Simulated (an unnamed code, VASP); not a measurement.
## Cross-check of GeF2 between VASP and the unnamed code

One calculation is typed for both programs; each brings its own data sets. How far apart do they land? Of the first pair: The cell is taken from a series of runs on this material, whose earlier steps may have relaxed, scaled, displaced or heated it; both programs get it as it stands.

Calculated with the unnamed code; plane waves, with VASP 6.6.1 beside it; PBE.

## (1) Set-up

The cell holds 3 atoms: 1 Ge and 2 F. Cell: a = 3.300 Å, b = 3.300 Å, c = 20.000 Å, α = 90.0°, β = 90.0°, γ = 120.0°. Vacuum lies along c.

Coordinates:

```xyz
3
Lattice="3.3000 0.0000 0.0000 -1.6500 2.8579 0.0000 0.0000 0.0000 20.0000" Properties=species:S:1:pos:R:3
Ge    0.0000    0.0000   10.0000
F     0.0000    1.9053   10.9500
F     1.6500    0.9526    9.0500
```

## (2) VASP: single point, PBE, pair 1

A single point takes one fixed geometry, so differences don't come from the geometry; what else differs is listed under the comparison.

Lines of VASP's logs that name or quote its potential files are left out.

File INCAR:

```
SYSTEM = GeF2
PREC = Accurate
ENCUT = 520
EDIFF = 1E-06
NELM = 120
ISMEAR = 0
SIGMA = 0.1
LREAL = .FALSE.
ALGO = Normal
GGA = PE
NBANDS = 20
LORBIT = 11
LWAVE = .FALSE.
LCHARG = .FALSE.
ISIF = 2
LDIPOL = .TRUE.
IDIPOL = 3
DIPOL = 0.5 0.5 0.5
LVHAR = .TRUE.
LASPH = .TRUE.
GGA_COMPAT = .FALSE.
EFERMI = MIDGAP
NELMDL = -8
KPAR = 2
```

File POSCAR:

```
GeF2
1.0
    3.3000000000      0.0000000000      0.0000000000
   -1.6500000000      2.8578800000      0.0000000000
    0.0000000000      0.0000000000     20.0000000000
Ge F
1 2
Direct
    0.0000000000      0.0000000000      0.5000000000
    0.3333333333      0.6666666667      0.5475000000
    0.6666666667      0.3333333333      0.4525000000
```

File KPOINTS:

```
Automatic mesh
0
Gamma
6 6 1
0 0 0
```

Potentials, in the order of the species: Ge_d and F (PBE family, release 64).

The run is started by

```sh
$ mpirun -np 2 vasp_std
```

Numbers of over 12 decimals in the logs are rounded to 6 here.

The program printed:

```text
[banner, memory and clock lines left out]
running    2 mpi-ranks, on    1 nodes
 distrk:  each k-point on    1 cores,    2 groups
 distr:  one band on    1 cores,    1 groups

 POSCAR found type information on POSCAR GeF
 POSCAR found :  2 types and       3 ions
 LDA part: xc-table for (Slater+PW92), standard interpolation
 POSCAR, INCAR and KPOINTS ok, starting setup
 FFT: planning ... GRIDC
 FFT: planning ... GRID_SOFT
 FFT: planning ... GRID
 WAVECAR not read
 entering main loop
       N       E                     dE             d eps       ncg     rms          rms(c)
DAV:   1     0.274408156063E+03    0.27441E+03   -0.13342E+04   320   0.157E+03
DAV:   2     0.258552414738E+02   -0.24855E+03   -0.22959E+03   352   0.435E+02
DAV:   3    -0.133052294198E+02   -0.39160E+02   -0.39045E+02   368   0.152E+02
DAV:   4    -0.144395116563E+02   -0.11343E+01   -0.11333E+01   360   0.310E+01
DAV:   5    -0.144768733228E+02   -0.37362E-01   -0.37361E-01   388   0.531E+00
DAV:   6    -0.144771549644E+02   -0.28164E-03   -0.28163E-03   404   0.400E-01
DAV:   7    -0.144771604387E+02   -0.54743E-05   -0.54744E-05   400   0.499E-02
DAV:   8    -0.144771605943E+02   -0.15557E-06   -0.15547E-06   308   0.792E-03    0.733E+00
DAV:   9    -0.130821122957E+02    0.13950E+01   -0.72267E+00   380   0.299E+01    0.235E+00
DAV:  10    -0.130903454172E+02   -0.82331E-02   -0.26214E-01   284   0.474E+00    0.146E+00
DAV:  11    -0.130908774463E+02   -0.53203E-03   -0.56966E-02   320   0.461E+00    0.290E-01
DAV:  12    -0.130899120341E+02    0.96541E-03   -0.10034E-02   440   0.238E+00    0.807E-02
DAV:  13    -0.130901562378E+02   -0.24420E-03   -0.14913E-03   320   0.558E-01    0.343E-02
DAV:  14    -0.130901424160E+02    0.13822E-04   -0.14717E-04   420   0.295E-01    0.143E-02
DAV:  15    -0.130901825726E+02   -0.40157E-04   -0.21231E-05   336   0.169E-01    0.693E-03
DAV:  16    -0.130903953593E+02   -0.21279E-03   -0.28733E-05   320   0.508E-02    0.607E-03
DAV:  17    -0.130905127867E+02   -0.11743E-03   -0.10082E-05   336   0.473E-02    0.447E-03
DAV:  18    -0.130905636870E+02   -0.50900E-04   -0.32602E-06   288   0.150E-02    0.114E-03
DAV:  19    -0.130905874467E+02   -0.23760E-04   -0.74634E-07   280   0.118E-02    0.973E-04
DAV:  20    -0.130905973566E+02   -0.99099E-05   -0.40279E-07   268   0.715E-03    0.290E-04
DAV:  21    -0.130906013895E+02   -0.40330E-05   -0.21154E-07   272   0.513E-03    0.351E-04
DAV:  22    -0.130906018839E+02   -0.49433E-06   -0.13976E-08   244   0.224E-03
   1 F= -.13090602E+02 E0= -.13090602E+02  d E =-.400892E-39
```

Hardware: 2 MPI ranks of Intel Xeon Platinum 8259CL at 2.50GHz (Skylake/Cascade Lake), shared host.

From OUTCAR (step 2):

```text
ion  position               nearest neighbor table
   1  0.000  0.000  0.500-   2 2.13   3 2.13   3 2.13   2 2.13   3 2.13   2 2.13
   2  0.333  0.667  0.547-   1 2.13   1 2.13   1 2.13
   3  0.667  0.333  0.453-   1 2.13   1 2.13   1 2.13

  LATTYP: Found a hexagonal cell.
 ALAT       =     3.3000000000
 C/A-ratio  =     6.0606060606

 Subroutine GETGRP returns: Found 12 space group operations
 (whereof 12 operations were pure point group operations)

The static configuration has the point symmetry D_3d.

 Found      7 irreducible k-points:

   k-points           NKPTS =      7   k-points in BZ     NKDIM =      7   number of bands    NBANDS=     20

   dimension x,y,z NGX =    28 NGY =   28 NGZ =  150
   dimension x,y,z NGXF=    56 NGYF=   56 NGZF=  300

   ENCUT  =  520.0 eV  38.22 Ry    6.18 a.u.   6.14  6.14 37.19*2*pi/ulx,y,z

   NELECT =      28.0000    total number of electrons

 k-points in reciprocal lattice and weights: Automatic mesh
   0.00000000  0.00000000  0.00000000       0.028
   0.16666667 -0.00000000  0.00000000       0.167
   0.33333333 -0.00000000  0.00000000       0.167
   0.50000000 -0.00000000  0.00000000       0.083
   0.16666667  0.16666667  0.00000000       0.167
   0.33333333  0.16666667  0.00000000       0.333
   0.33333333  0.33333333  0.00000000       0.056

 dipolmoment           0.000000      0.000000     -0.000000 electrons x Angstroem

 average (electrostatic) potential at core
       1 -82.6506       2 -83.7229       3 -83.7229

 E-fermi :  -2.6139

 k-point     1 :       0.0000    0.0000    0.0000
  band No.  band energies     occupation
    ...
     10      -8.9633      2.00000
     11      -8.8578      2.00000
     12      -8.8578      2.00000
     13      -8.2435      2.00000
     14      -6.3507      2.00000
     15      -1.6900      0.00000
     16       1.5091      0.00000
     17       1.8250      0.00000
     18       2.1097      0.00000
     19       3.1501      0.00000
    ...

 k-point     2 :       0.1667   -0.0000    0.0000
  band No.  band energies     occupation
    ...
     10      -9.4171      2.00000
     11      -8.8869      2.00000
     12      -8.6099      2.00000
     13      -8.1029      2.00000
     14      -5.5198      2.00000
     15      -1.0590      0.00000
     16       1.6372      0.00000
     17       2.3251      0.00000
     18       2.3571      0.00000
     19       2.8123      0.00000
    ...

 k-point     3 :       0.3333   -0.0000    0.0000
  band No.  band energies     occupation
    ...
     10      -9.9000      2.00000
     11      -8.8469      2.00000
     12      -8.5197      2.00000
     13      -8.1352      2.00000
     14      -4.3883      2.00000
     15      -0.1818      0.00000
     16       1.5280      0.00000
     17       3.5272      0.00000
     18       3.7646      0.00000
     19       3.9051      0.00000
    ...

  Total        7.3936220      7.3936021      2.9998139     -0.0000000     -0.0000000      0.0000000
  in kB       62.8029290     62.8027605     25.4810294     -0.0000000     -0.0000000      0.0000000
  external PRESSURE =      50.3622396 kB  Pullay stress =       0.0000000 kB

  energy-cutoff  :      520.00
  volume of cell :      188.62
      direct lattice vectors                 reciprocal lattice vectors
     3.300000000  0.000000000  0.000000000     0.303030303  0.174954862  0.000000000
    -1.650000000  2.857880000  0.000000000     0.000000000  0.349909723  0.000000000
     0.000000000  0.000000000 20.000000000     0.000000000  0.000000000  0.050000000

 POSITION                                       TOTAL-FORCE (eV/Angst)
 -----------------------------------------------------------------------------------
      0.00000      0.00000     10.00000         0.000000     -0.000000      0.000000
     -0.00000      1.90525     10.95000         0.000000      0.000000      1.629058
      1.65000      0.95263      9.05000        -0.000000     -0.000000     -1.629058
 -----------------------------------------------------------------------------------
    total drift:                                0.000000      0.000000     -0.000000

  FREE ENERGIE OF THE ION-ELECTRON SYSTEM (eV)
  ---------------------------------------------------
  free  energy   TOTEN  =       -13.0906018839 eV

  energy  without entropy=      -13.0906018839  energy(sigma->0) =      -13.09060188

 vacuum level on the upper side and lower side of the slab         1.861         1.861

 total charge
# of ion       s       p       d       tot
------------------------------------------
    1        1.498   0.503  10.104  12.104
    2        1.754   4.345   0.000   6.099
    3        1.754   4.345   0.000   6.099
--------------------------------------------------
tot          5.006   9.194  10.104  24.303

[... 3 further parts left out ...]
```

The run ends at a pressure of 5.04 GPa, with forces up to 1.6 eV/Å.

## (3) the unnamed code: single point, PBE, pair 1

The unnamed code runs on its PAW soft_1 files.

The same cell, functional, mesh and smearing now go to the unnamed code, which takes its cutoff from its data sets.

File input.yaml:

```yaml
crystal:
  lattice:
    - [3.3, 0.0, 0.0]
    - [-1.65, 2.85788, 0.0]
    - [0.0, 0.0, 20.0]
  atoms:
    - { symbol: Ge, position: [0.0, 0.0, 0.5] }
    - { symbol: F, position: [0.333333, 0.666667, 0.5475] }
    - { symbol: F, position: [0.666667, 0.333333, 0.4525] }
  periodic: [true, true, false]
kpoints:
  mp_grid: { grid: [6, 6, 1] }
hamiltonian:
  xc: pbe
  pseudopotentials: { kind: paw, paw: { folder: soft_1 } }
scf:
  occupations: { method: gaussian, width: 0.1 }
output:
  forces: true
  stress: true
  eigenvalues: true
```

The run is started by

```sh
$ dft run input.yaml --threads 4 --pin off --max-ram 16384MiB --backend cpu --events-out ev --progress --plain --runs-dir out
```

The program printed:

```text
Warning: crystal.periodic: the lattice vector that does not repeat stood 0.000° off the slab's normal, 20.000 Å along it as the deck builds it. The run solves the slab on a vector along the normal, 27.600 Å long, with every atom where it was (on the deck's vector they left 18.10 Å outside them, and the widest stretch free of ions among them is 0.95 Å). A fractional position that the run reports is one of the run's ce [...]
Warning: the atoms were moved onto the symmetric positions of the space group found under crystal.symmetry.tolerance 1.0e-5 (fractional; no operation is sought that the atoms, as they stand in a round, miss by more than twice it, and no atom is moved by as much as it), and the run uses the moved positions. Before a round's move an operation carried an atom to 3.30e-6 Å from where it should land, the largest such dist [...]
crystal.periodic: the lattice vector that does not repeat stood 0.000° off the slab's normal, 20.000 Å along it as the deck builds it. The run solves the slab on a vector along the normal, 27.600 Å long, with every atom where it was (on the deck's vector they left 18.10 Å outside them, and the widest stretch free of ions among them is 0.95 Å). A fractional position that the run reports is one of the run's cell, which [...]
Engine: dft, aarch64-unknown-linux-gnu
Pseudopotentials: kind: paw
Pseudopotential: Ge, paw, valence charge 14, recommended cutoff 420 eV (normal), soft_1/Ge.paw
Pseudopotential: F, paw, valence charge 7, recommended cutoff 420 eV (normal), soft_1/F.paw
Functional definition: PBE
  parameter kappa = 0.804
  parameter beta = 0.066725
  exchange = pbe_x(kappa = kappa, mu = beta*pi^2/3)
  correlation = pbe_c(beta = beta)
Crystal: 3 atoms, lattice volume = 260.296 Å³
Basis set: ecut = 420 eV, 5157 PW (Γ), exchange–correlation on 48×48×384 points (8 copies of the dense FFT grid, shifted against one another)
Bands: 18, of which v1, the nominal top of the filled ones, is band 14 counted from 1 (13 counted from 0)
Symmetry: 12 space group operations
Space group: P-3m1 (ITA 164), of the structure as read, at distance tolerance 6.4e-5 Å
k-points: 7 of 36
Non-local potential: Ge, projectors of the file, l = 0: 2, l = 1: 2, l = 2: 3, l = 3: 1
Non-local potential: F, projectors of the file, l = 0: 2, l = 1: 2, l = 2: 1
PAW form: soft (Blöchl's): semilocal exchange-correlation on the pseudo side does not see the compensation charge
PAW one-centre angular grid: Ge, 590 points (default); XC on 64 Gauss nodes
PAW one-centre angular grid: F, 110 points (default); XC on 64 Gauss nodes
Initial density: superposition of atomic densities (neutral atoms: chi_scale 0, normalization atom)
Initial wavefunctions: pseudopotential atomic-orbital guess
Functional: x = pbe(κ = 0.804, μ = 0.219515), c = pbe(β = 0.066725)
SCF iter   1: F=—  HF=-5912.457577 eV  |F-HF|=—  |Δ(HF+E_count)|=         —  Δρ=4.51e-2  dr2=4.61e0  ethr=3.10e-3  ⟨swp⟩=7.4  Hψ=743  notcnv=0
preconditioner: auto → none  [insulator: Δε(μ)=2.718 eV  Ē_g=21.297 eV  σ=0.100 eV  W_gap=1.00  n_scr=16 (ndim 8)  ℏωp=12.2 eV  f_vac=0.817  D(μ)=0.00/eV (n_scr^D=0)  ε∞_Penn≈1.3]
SCF iter   2: F=—  HF=-5911.454478 eV  |F-HF|=—  |Δ(HF+E_count)|=    1.00e0  Δρ=3.17e-2  dr2=1.24e0  ethr=3.10e-3  ⟨swp⟩=3.6  Hψ=346  notcnv=0
SCF iter   3: F=—  HF=-5911.112828 eV  |F-HF|=—  |Δ(HF+E_count)|=   3.42e-1  Δρ=5.40e-3  dr2=5.25e-2  ethr=3.10e-3  ⟨swp⟩=2.9  Hψ=287  notcnv=0
SCF iter   4: F=—  HF=-5911.110622 eV  |F-HF|=—  |Δ(HF+E_count)|=   2.21e-3  Δρ=2.08e-3  dr2=7.90e-3  ethr=1.87e-4  ⟨swp⟩=3.1  Hψ=246  notcnv=0
SCF iter   5: F=—  HF=-5911.108307 eV  |F-HF|=—  |Δ(HF+E_count)|=   2.32e-3  Δρ=5.98e-4  dr2=8.18e-4  ethr=2.82e-5  ⟨swp⟩=3.1  Hψ=256  notcnv=0
SCF iter   6: F=—  HF=-5911.108136 eV  |F-HF|=—  |Δ(HF+E_count)|=   1.70e-4  Δρ=2.99e-4  dr2=2.09e-4  ethr=2.92e-6  ⟨swp⟩=3.7  Hψ=271  notcnv=0
SCF iter   7: F=—  HF=-5911.108083 eV  |F-HF|=—  |Δ(HF+E_count)|=   5.33e-5  Δρ=8.81e-5  dr2=1.78e-5  ethr=7.45e-7  ⟨swp⟩=2.1  Hψ=170  notcnv=0
SCF iter   8: F=—  HF=-5911.108084 eV  |F-HF|=—  |Δ(HF+E_count)|=   6.63e-7  Δρ=1.15e-5  dr2=3.49e-7  ethr=6.35e-8  ⟨swp⟩=3.1  Hψ=247  notcnv=0
SCF iter   9: F=-5911.108083 eV  HF=-5911.108083 eV  |F-HF|=1.74e-9  |Δ(HF+E_count)|=   1.19e-7  Δρ=1.52e-6  dr2=3.86e-9  ethr=3.57e-10  ⟨swp⟩=10.1  Hψ=760  notcnv=0
SCF 1 converged in 9 iterations: F = -5911.108083 eV  dr2 = 3.86e-9
  greatest PAW one-centre occupation: 0.999 electrons in one spin orbital (limit 2), on the Ge atom at site 0 (counted from 0), in its partial waves of l = 2
SCF converged after 9 iterations
Free energy (F): -5911.108083 eV
Harris-Foulkes:  -5911.108083 eV  (|F-HF|=1.74e-9)
Internal energy: -5911.108083 eV  (E = F + TS)
E sigma→0 (E₀):  -5911.108083 eV
Fermi energy:    -4.458859 eV
--- Per-component energies (eV) ---
  E_band       = -567.195548
  E_kinetic    = 490.462298
  E_local      = -48120.929090  (includes V_loc(G=0)·N_el)
  E_nonlocal   = 384.432219
  E_hartree    = 23680.416475
  E_xc         = -228.272120
  E_vxc        = -265.335970  (∫ρ·V_xc dr)
  E_paw        = -2411.790745  (= ΣΔE_a)
  E_vpaw       = -416.654005  (= ΣTr[D̂ρ^β])
  E_aug_tail   = 0.001357  (compensation charges beyond the density's cutoff)
  E_ewald      = 20294.571522
  E_smearing   = -0.000000  (= −TS)
  E_closure    = -0.000000  (closes the sum)
  Σ components = -5911.108083   (vs F -5911.108083, Δ=0.00e0)
--- Forces (eV/Å), atoms counted from 1 ---
  atom   1  Ge     0.00000000     0.00000000     0.00000000
  atom   2  F      0.00000000     0.00000000     1.60317432
  atom   3  F     -0.00000000    -0.00000000    -1.60317432
  max |Σ_I F_I| component: 0.00e0 eV/Å
--- 2D stress c σ (N/m, compression-positive) ---
       12.491007      -0.000000       0.000000
        0.000000      12.491007       0.000000
        0.000000       0.000000       0.000000
  P = ½ c Tr σ = 12.4910 N/m
--- Band table (eV; the first three rows and the last of 7) ---
  k-point 0: bands = [... 10 lower, -10.7133, -10.7133, -10.1019, -8.1897, -3.5363, -0.3419 (-0.3454°), -0.1138, 0.5262]
  k-point 1: bands = [... 10 lower, -10.7431, -10.4654, -9.9629, -7.3616, -2.9052, -0.2204 (-0.2207°), 0.3900, 0.6130]
  k-point 2: bands = [... 10 lower, -10.7061, -10.3752, -9.9959, -6.2330, -2.0226, -0.3152, 1.6737, 1.8464]
  k-point 6: bands = [... 10 lower, -11.4001, -10.0551, -10.0551, -5.3852, -0.2467, 0.3719, 0.3719, 4.4250]
  ° read free of the cell's end (the report's vacuum.weakly_bound_levels)
```

The job ended after 0.85 s (4 threads of Arm Neoverse V1, shared host; peak memory 0.48 GiB).

## (4) Side by side

Known differences besides the potentials themselves: the unnamed code cuts the interaction across the vacuum, VASP repeats the sheet with a dipole correction (LDIPOL); the cutoff is 420 eV in the unnamed code and 520 eV in VASP. Total energies have different zeros and are not compared.

The two programs side by side:

```tsv
quantity	unnamed code	VASP	difference
gap on the k mesh (eV)	1.849	1.848	+0.001
```

Forces (eV/Å; atoms numbered as in POSCAR):

```tsv
atom	unnamed code x, y, z	VASP x, y, z
Ge1	0.000, 0.000, 0.000	0.000, 0.000, 0.000
F2	0.000, 0.000, 1.603	0.000, 0.000, 1.629
F3	0.000, 0.000, -1.603	0.000, 0.000, -1.629
```

The forces differ by 12 meV/Å r.m.s., which is 1.6 % of the r.m.s. force of 0.768 eV/Å (both taken over all components). A gap on the mesh is an upper bound, since the band edges may lie between its points. Where the cell holds vacuum, a pressure given here is an average over it and none of the material.

## (5) the unnamed code: relaxation, PBE

The two programs are compared at the cell with which this relaxation starts, whose forces are those of its first step.

The structure compared here is the start of the unnamed-code relaxation; VASP solves that cell, so the two are compared at the walk's first step.

input.yaml, the sections that differ from step 3:

```yaml
crystal:
  lattice:
    - [3.4853858622, 0.0, 0.0]
    - [-1.7426929311, 3.0184326986, 0.0]
    - [0.0, 0.0, 27.6]
  atoms:
    - { symbol: Ge, position: [0.0, 0.0, 0.3623188406] }
    - { symbol: F, position: [0.3333333333, 0.6666666667, 0.3995486412] }
    - { symbol: F, position: [0.6666666667, 0.3333333333, 0.32508904] }
  periodic: [true, true, false]
kpoints:
  mp_grid: { grid: [9, 9, 1] }
scf:
  occupations: { method: fixed }
relax:
  adjacent_minimum: "off"
  f_tol: 0.001
  max_steps: 60
# hamiltonian, output: as in step 3
```

The program printed:

```text
[...]
--- Relaxed structure (4 steps of the walk, 4 accepted, 0 SCFs on fresh bases) ---
  F+E_penalty+E_count = -5911.69335020 eV   max|allowed force component| = 6.665e-5 eV/Å
  cell:  # Å, volume = 290.3631 Å³
    - [3.485386, 0.0, 0.0]
    - [-1.742693, 3.018433, 0.0]
    - [0.0, 0.0, 27.6]
  atoms:
    - { symbol: Ge, position: [0, 0, 0.3623188406] }
    - { symbol: F, position: [0.333333, 0.666667, 0.400491] }
    - { symbol: F, position: [0.666667, 0.333333, 0.324146] }
[key lines of the parts left out:]
SCF converged after 3 iterations
Free energy (F): -5911.693350 eV
Fermi energy:    -6.934765 eV
P = ½ c Tr σ = 1.5604 N/m
```

Elapsed: 4.6 s, on 4 threads of Arm Neoverse V1, shared host; peak memory 0.53 GiB.

[end of part 1 of 2]

[Lines on the potential files, build, host, timing and source positions are cut from VASP's logs without a mark.]

[Logs are printed without paths, hosts, clocks, repeated set-up lines and the standing remarks that a program may print on its own settings, such as how far it seeks lower states.]

[Hosts, paths, dates, database ids (printed as entryN), source tags and the programs' standing remarks are cut or masked in the printed files.]

[VASP runs that did not converge can be left out without a line of their own.]
